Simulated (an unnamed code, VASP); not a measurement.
# Co2Ru (Co-Ru-Co stack, (111) layers) in two plane-wave programs

One calculation is typed for both programs; each brings its own data sets. How far apart do they land? The structure shown is the end of the unnamed-code relaxation below.

Program: the unnamed code. Level of theory: plane waves, with VASP 6.6.1 beside it; LDA. Results are calculated unless marked as measured.

In doubt: warnings of the run leave room for a lower electronic state, so energies may not be the lowest and differences between runs may mislead.

**1. Set-up**

The cell holds 3 atoms: 2 Co and 1 Ru. Its edges and angles: a = 2.508 Å, b = 2.508 Å, c = 32.529 Å, α = 90.0°, β = 90.0°, γ = 120.0°. It derives from Co2Ru. Vacuum lies along c.

Coordinates:

```cif
data_structure
_symmetry_space_group_name_H-M 'P 1'
_symmetry_Int_Tables_number 1
_cell_length_a 2.5081
_cell_length_b 2.5081
_cell_length_c 32.5291
_cell_angle_alpha 90.000
_cell_angle_beta 90.000
_cell_angle_gamma 120.000
_cell_volume 177.21
loop_
_atom_site_label
_atom_site_type_symbol
_atom_site_fract_x
_atom_site_fract_y
_atom_site_fract_z
_atom_site_occupancy
Co1 Co 0.00000 0.00000 0.17439 1
Co2 Co 0.66667 0.33333 0.29794 1
Ru3 Ru 0.33333 0.66667 0.23617 1
```

**2. The unnamed code: relaxation, LDA**

The unnamed code runs on its PAW soft_1 files.

This run makes the geometry at which the two programs are then compared.

input.yaml

```yaml
crystal:
  lattice:
    - [2.5093543222, 0.0, 0.0]
    - [-1.2546771611, 2.1731645901, 0.0]
    - [0.0, 0.0, 32.5290788497]
  atoms:
    - { symbol: Co, position: [0.0, 0.0, 0.1744625013], spin: 1.26 }
    - { symbol: Ru, position: [0.3333333333, 0.6666666667, 0.2361662325], spin: 0.17 }
    - { symbol: Co, position: [0.6666666667, 0.3333333333, 0.2978699638], spin: 1.26 }
  periodic: [true, true, false]
kpoints:
  mp_grid: { grid: [15, 15, 1] }
hamiltonian:
  xc: lda
  pseudopotentials: { kind: paw, paw: { folder: soft_1 }, xc_functional: pbe }
scf:
  occupations: { method: gaussian, width: 0.1 }
output:
  forces: true
  stress: true
  eigenvalues: true
  populations: true
magnetization:
  spin_polarized: true
relax:
  adjacent_minimum: "off"
  f_tol: 0.005
  max_steps: 80
  cell: { stress_2d_tol: 0.02 }
```

Run with:

```sh
dft run input.yaml --threads 4 --pin off --max-ram 12288MiB --backend cpu --events-out ev --progress --plain --runs-dir out
```

Numbers of over 12 decimals in the logs are rounded to 6 here.

The program printed:

```text
Engine: dft, aarch64-unknown-linux-gnu
Pseudopotentials: kind: paw
Pseudopotential: Co, paw, valence charge 17, recommended cutoff 420 eV (normal), soft_1/Co.paw
Pseudopotential: Ru, paw, valence charge 16, recommended cutoff 420 eV (normal), soft_1/Ru.paw
Functional definition: SPW92
  exchange = slater_x
  correlation = pw_c
Crystal: 3 atoms, lattice volume = 177.389 Å³
Basis set: ecut = 420 eV, 3475 PW (Γ)
Bands: 32, of which v1, the nominal top of the filled ones, is band 25 counted from 1 (24 counted from 0)
Symmetry: 12 space group operations
Space group: P-3m1 (ITA 164), of the structure as read, at distance tolerance 5.6e-5 Å
Magnetic group: BNS 164.85 (UNI 1315), of the structure as read, at distance tolerance 5.6e-5 Å
k-points: 27 of 225
Non-local potential: Co, projectors of the file, l = 0: 3, l = 1: 2, l = 2: 3, l = 3: 1
Non-local potential: Ru, projectors of the file, l = 0: 3, l = 1: 2, l = 2: 2, l = 3: 1
PAW form: soft (Blöchl's): semilocal exchange-correlation on the pseudo side does not see the compensation charge
PAW frozen core: Co, regenerated for the run's functional, and the local potential with it (the file was generated under x = pbe(κ = 0.804, μ = 0.219515), c = pbe(β = 0.066725))
PAW frozen core: Ru, regenerated for the run's functional, and the local potential with it (the file was generated under x = pbe(κ = 0.804, μ = 0.219515), c = pbe(β = 0.066725))
PAW one-centre angular grid: Co, 590 points (default); XC on 64 Gauss nodes
PAW one-centre angular grid: Ru, 590 points (default); XC on 64 Gauss nodes
Initial density: superposition of atomic densities (neutral atoms: chi_scale 0, normalization atom)
Starting moments: Σ|m| = 2.69 μB on 3 of 3 sites
Initial wavefunctions: pseudopotential atomic-orbital guess
Functional: x = slater, c = lda
SCF iter   1: F=—  HF=-15881.380998 eV  |F-HF|=—  |Δ(HF+E_count)|=         —  Δρ=2.51e-2 (↑2.13e-2 ↓2.51e-2)  dr2=4.60e0  dr2_m=5.74e-2  M=2.456 μB ∫|m|=2.541 μB  β_m=0.30  ethr=3.10e-3  ⟨swp⟩=18.5  Hψ=15565  notcnv=0
Mixer restart at iter 1: flushing history
preconditioner: auto → LDOS  [metal: Δε(μ)=0.011 eV  Ē_g=6.397 eV  σ=0.100 eV  W_gap=0.06  n_scr=22 (ndim 8)  ℏωp=14.2 eV  f_vac=0.750  D(μ)=5.37/eV (n_scr^D=24)]
spin=Collinear: LDOS preconditioning applied to the charge; magnetization (m = ρ↑ − ρ↓) channel mixes plain (no charge-response kernel on spin).
SCF iter   2: F=—  HF=-15880.119190 eV  |F-HF|=—  |Δ(HF+E_count)|=    1.26e0  Δρ=1.28e-2 (↑1.28e-2 ↓1.11e-2)  dr2=1.11e0  dr2_m=4.61e-2  M=2.489 μB ∫|m|=2.597 μB  β_m=0.41  ethr=3.10e-3  ⟨swp⟩=3.2  Hψ=4064  notcnv=0  defer=75
SCF iter   3: F=—  HF=-15880.827208 eV  |F-HF|=—  |Δ(HF+E_count)|=   7.08e-1  Δρ=5.60e-3 (↑5.60e-3 ↓3.67e-3)  dr2=9.44e-2  dr2_m=1.30e-2  M=2.506 μB ∫|m|=2.632 μB  β_m=0.52  ethr=2.23e-3  ⟨swp⟩=3.8  Hψ=3905  notcnv=0  defer=75
SCF iter   4: F=—  HF=-15881.204728 eV  |F-HF|=—  |Δ(HF+E_count)|=         —  Δρ=3.80e-3 (↑2.33e-3 ↓3.80e-3)  dr2=5.49e-2  dr2_m=1.78e-3  M=2.438 μB ∫|m|=2.577 μB  β_m=0.52  ethr=1.89e-4  ⟨swp⟩=3.6  Hψ=4389  notcnv=0  defer=77
SCF iter   5: F=—  HF=-15881.295581 eV  |F-HF|=—  |Δ(HF+E_count)|=   9.09e-2  Δρ=3.50e-3 (↑7.80e-4 ↓3.50e-3)  dr2=1.61e-2  dr2_m=6.64e-3  M=2.384 μB ∫|m|=2.529 μB  β_m=0.76  ethr=1.10e-4  ⟨swp⟩=3.3  Hψ=3472  notcnv=0  defer=77
SCF iter   6: F=—  HF=-15881.313233 eV  |F-HF|=—  |Δ(HF+E_count)|=   1.77e-2  Δρ=1.09e-3 (↑8.09e-4 ↓1.09e-3)  dr2=4.14e-4  dr2_m=1.41e-3  M=2.346 μB ∫|m|=2.492 μB  β_m=0.88  ethr=3.22e-5  ⟨swp⟩=3.6  Hψ=4011  notcnv=0  defer=77
SCF iter   7: F=—  HF=-15881.313286 eV  |F-HF|=—  |Δ(HF+E_count)|=   5.28e-5  Δρ=3.45e-4 (↑3.45e-4 ↓1.69e-4)  dr2=9.24e-5  dr2_m=1.04e-4  M=2.340 μB ∫|m|=2.481 μB  β_m=0.93  ethr=8.28e-7  ⟨swp⟩=3.8  Hψ=4386  notcnv=0  defer=71
SCF iter   8: F=—  HF=-15881.313281 eV  |F-HF|=—  |Δ(HF+E_count)|=   5.45e-6  Δρ=1.15e-4 (↑1.15e-4 ↓9.82e-5)  dr2=5.80e-5  dr2_m=3.47e-7  M=2.336 μB ∫|m|=2.477 μB  β_m=0.76  ethr=1.85e-7  ⟨swp⟩=3.6  Hψ=3648  notcnv=0  defer=71
SCF iter   9: F=—  HF=-15881.313266 eV  |F-HF|=—  |Δ(HF+E_count)|=   1.50e-5  Δρ=3.03e-5 (↑3.03e-5 ↓2.08e-5)  dr2=2.06e-6  dr2_m=1.99e-7  M=2.336 μB ∫|m|=2.477 μB  β_m=0.88  ethr=1.16e-7  ⟨swp⟩=3.5  Hψ=3581  notcnv=0  defer=71
[...]
preconditioner: auto → LDOS  [metal: Δε(μ)=0.006 eV  Ē_g=6.043 eV  σ=0.100 eV  W_gap=0.03  n_scr=14 (ndim 8)  ℏωp=14.2 eV  f_vac=0.760  D(μ)=4.03/eV (n_scr^D=20)]
spin=Collinear: LDOS preconditioning applied to the charge; magnetization (m = ρ↑ − ρ↓) channel mixes plain (no charge-response kernel on spin).
[...]
SCF iter   3: F=—  HF=-15881.313327 eV  |F-HF|=—  |Δ(HF+E_count)|=   1.59e-8  Δρ=1.50e-6 (↑1.50e-6 ↓1.01e-6)  dr2=1.42e-8  dr2_m=1.36e-10  M=2.339 μB ∫|m|=2.480 μB  β_m=0.57  ethr=7.87e-11  ⟨swp⟩=3.1  Hψ=3171  notcnv=0
SCF iter   4: F=—  HF=-15881.313327 eV  |F-HF|=—  |Δ(HF+E_count)|=   1.19e-9  Δρ=7.45e-7 (↑7.45e-7 ↓4.46e-7)  dr2=4.32e-9  dr2_m=5.71e-11  M=2.339 μB ∫|m|=2.480 μB  β_m=0.57  ethr=2.84e-11  ⟨swp⟩=2.7  Hψ=3169  notcnv=0
SCF iter   5: F=—  HF=-15881.313327 eV  |F-HF|=—  |Δ(HF+E_count)|=  5.46e-11  Δρ=8.57e-7 (↑8.57e-7 ↓3.17e-7)  dr2=2.91e-9  dr2_m=1.68e-10  M=2.339 μB ∫|m|=2.480 μB  β_m=0.50  ethr=8.64e-12  ⟨swp⟩=1.9  Hψ=2370  notcnv=0
SCF iter   6: F=—  HF=-15881.313327 eV  |F-HF|=—  |Δ(HF+E_count)|=  1.58e-10  Δρ=6.90e-7 (↑6.90e-7 ↓2.34e-7)  dr2=1.68e-9  dr2_m=1.13e-10  M=2.339 μB ∫|m|=2.480 μB  β_m=0.68  ethr=5.82e-12  ⟨swp⟩=1.6  Hψ=2154  notcnv=0
SCF iter   7: F=—  HF=-15881.313327 eV  |F-HF|=—  |Δ(HF+E_count)|=  1.22e-10  Δρ=1.71e-7 (↑1.71e-7 ↓6.38e-8)  dr2=2.07e-10  dr2_m=8.77e-12  M=2.339 μB ∫|m|=2.480 μB  β_m=0.76  ethr=3.36e-12  ⟨swp⟩=2.9  Hψ=2982  notcnv=0
SCF iter   8: F=—  HF=-15881.313327 eV  |F-HF|=—  |Δ(HF+E_count)|=  5.46e-12  Δρ=3.17e-7 (↑3.17e-7 ↓1.09e-7)  dr2=3.62e-10  dr2_m=2.72e-11  M=2.339 μB ∫|m|=2.480 μB  β_m=0.88  ethr=1.00e-12  ⟨swp⟩=2.8  Hψ=2719  notcnv=0
SCF iter   9: F=—  HF=-15881.313327 eV  |F-HF|=—  |Δ(HF+E_count)|=  8.55e-11  Δρ=7.44e-8 (↑7.44e-8 ↓3.46e-8)  dr2=2.39e-11  dr2_m=9.73e-13  M=2.339 μB ∫|m|=2.480 μB  β_m=0.56  ethr=1.00e-12  ⟨swp⟩=2.7  Hψ=2652  notcnv=0
SCF iter  10: F=—  HF=-15881.313327 eV  |F-HF|=—  |Δ(HF+E_count)|=  3.82e-11  Δρ=7.61e-9 (↑7.60e-9 ↓7.61e-9)  dr2=2.73e-13  dr2_m=1.32e-14  M=2.339 μB ∫|m|=2.480 μB  β_m=0.69  ethr=1.00e-12  ⟨swp⟩=1.6  Hψ=2103  notcnv=0
SCF iter  11: F=—  HF=-15881.313327 eV  |F-HF|=—  |Δ(HF+E_count)|=  9.28e-11  Δρ=1.09e-8 (↑5.70e-9 ↓1.09e-8)  dr2=2.41e-13  dr2_m=2.72e-14  M=2.339 μB ∫|m|=2.480 μB  β_m=0.84  ethr=1.00e-12  ⟨swp⟩=1.6  Hψ=2029  notcnv=0
SCF iter  12: F=-15881.313327 eV  HF=-15881.313327 eV  |F-HF|=1.76e-10  |Δ(HF+E_count)|=  1.02e-10  Δρ=1.50e-8 (↑1.23e-8 ↓1.50e-8)  dr2=8.32e-13  dr2_m=2.12e-14  M=2.339 μB ∫|m|=2.480 μB  ethr=1.00e-12  ⟨swp⟩=11.1  Hψ=11442  notcnv=0
SCF 4 converged in 12 iterations: F = -15881.313327 eV  dr2 = 8.32e-13
relax step   4: F+E_penalty+E_count = -15881.31332747 eV  Δ(F+E_penalty+E_count) = +4.094e-5 eV  max|allowed force component| = 8.356e-5 eV/Å  Δτ_max = 0.0000 Å  P = +0.000 N/m  Ω = 177.214 Å³  fix = [c, alpha, beta]  reactions: c +0.000 N/m  stress off target by 4.14e-4 N/m on what of the cell is left free  SCF on the basis re-selected at this cell (its energy is not comparable with the rows above)  (12 SCF iters)
basis re-selected at this cell: Δ(F+E_penalty+E_count) = +4.094e-5 eV, ΔP = -0.000 N/m vs the last step (what re-selecting the basis moved, of the pressure what is left beyond the Pulay correction that the steps carried, after the strain that the cell walked since its last selection, with what the two solves' SCF thresholds leave and, on support functions, any second-order correction that the steps lacked; it is no m [...]
WARN: an SCF from ferrimagnetic starting moments (-1.26, 0.17, 1.26 Bohr magnetons, atom by atom) was not made, by what the run has read of turns of its moments that order reads lower: the deck asks for what bars it, or types moments that do (magnetization.spin_polarized, in the input reference, names some of the keys), or the run goes by scf.lower_state_search: light, the default, which as a rule tries one only behi [...]
SCF converged after 12 iterations
Magnetization: 2.3392 μB (26.1696 up, 23.8304 down)
Absolute magnetization: 2.4816 μB (∫|ρ↑−ρ↓|, with the PAW one-centre terms)
Spin contamination: 0.0716 ħ² per cell (⟨S²⟩ above its minimum at these occupations)
Per-site moments (μB) at R_I (Å): [(1.125116, 1.021682), (0.111170, 1.021682), (1.125116, 1.021682)]
Free energy (F): -15881.313327 eV
Harris-Foulkes:  -15881.313327 eV  (|F-HF|=1.76e-10)
Internal energy: -15881.293174 eV  (E = F + TS)
E sigma→0 (E₀):  -15881.303251 eV
Entropy (-TS):   -0.020154 eV (-6.718 meV/atom)
Fermi energy:    -5.352791 eV
--- Per-component energies (eV) ---
  E_band       = -1807.385848
  E_kinetic    = 1050.182941
  E_local      = -263183.421502  (includes V_loc(G=0)·N_el)
  E_nonlocal   = 1299.072632
  E_hartree    = 130441.084625
  E_xc         = -352.551740
  E_vxc        = -451.657416  (∫ρ·V_xc dr)
  E_paw        = -6400.868000  (= ΣΔE_a)
  E_vpaw       = -1403.732252  (= ΣTr[D̂ρ^β])
  E_aug_tail   = 0.000568  (compensation charges beyond the density's cutoff)
  E_ewald      = 121263.799115
  E_core_change = 1.408187  (= ΣΔE_core)
  E_smearing   = -0.020154  (= −TS)
  E_closure    = 0.000000  (closes the sum)
  Σ components = -15881.313327   (vs F -15881.313327, Δ=0.00e0)
--- Forces (eV/Å), atoms counted from 1 ---
  atom   1  Co     0.00000000    -0.00000000    -0.00008356
  atom   2  Ru     0.00000000     0.00000000     0.00000000
  atom   3  Co    -0.00000000     0.00000000     0.00008356
  max |Σ_I F_I| component: 1.16e-18 eV/Å
--- 2D stress c σ (N/m, compression-positive) ---
        0.000414       0.000000      -0.000000
        0.000000       0.000414       0.000000
       -0.000000       0.000000       0.000000
  P = ½ c Tr σ = 0.0004 N/m
--- Band table (eV; the first three rows and the last of 54) ---
  k-point 0 ↑: bands = [... 21 lower, -7.3420, -7.3420, -6.1937, -6.1937, -6.1714, -6.1574, -6.1574, -4.7418, ... 3 higher]
  k-point 1 ↑: bands = [... 21 lower, -7.3771, -7.2722, -6.6852, -6.2871, -6.2648, -6.0985, -5.6258, -5.3316, ... 3 higher]
  k-point 2 ↑: bands = [... 21 lower, -7.3472, -7.0708, -7.0348, -6.6040, -6.4064, -6.0342, -5.7219, -4.8166, ... 3 higher]
  k-point 26 ↓: bands = [... 21 lower, -6.4799, -5.5325, -5.5325, -4.6535, -4.6535, -3.9783, 1.5897, 1.7319, ... 3 higher]
--- Relaxed structure (3 steps of the walk, 3 accepted, 1 SCFs on fresh bases) ---
  F+E_penalty+E_count = -15881.31332747 eV   max|allowed force component| = 8.356e-5 eV/Å   (the final SCF, on the basis selected at the relaxed cell)
  cell:  # Å, volume = 177.2142 Å³
    - [2.508118, 0.0, 0]
    - [-1.254059, 2.172094, 0]
    - [0, 0, 32.5290788497]
  atoms:
    - { symbol: Co, position: [0, 0, 0.174394] }
    - { symbol: Ru, position: [0.333333, 0.666667, 0.236166] }
    - { symbol: Co, position: [0.666667, 0.333333, 0.297939] }
--- Löwdin populations: 3 sites ---
  site symbol       q [e]    m [muB]
     0     Co     16.7234     1.1298
     1     Ru     16.0487     0.1298
     2     Co     16.7234     1.1298
  spilling = 0.010089 (of n_electrons = 50.000000)
```

Run time: 32 s. Hardware: 4 threads of Arm Neoverse V1, shared host; peak memory 0.64 GiB.

The column dr2 measures how far the density is from self-consistency, as an energy; F and HF (Harris–Foulkes) agree once it is small.

(Continued in part 2 of 2.)

[Lines on the potential files, build, host, timing and source positions are cut from VASP's logs without a mark.]

[Logs are printed without paths, hosts, clocks, repeated set-up lines and the standing remarks that a program may print on its own settings, such as how far it seeks lower states.]

[Hosts, paths, dates, database ids (printed as entryN), source tags and the programs' standing remarks are cut or masked in the printed files.]

[VASP runs that did not converge can be left out without a line of their own.]
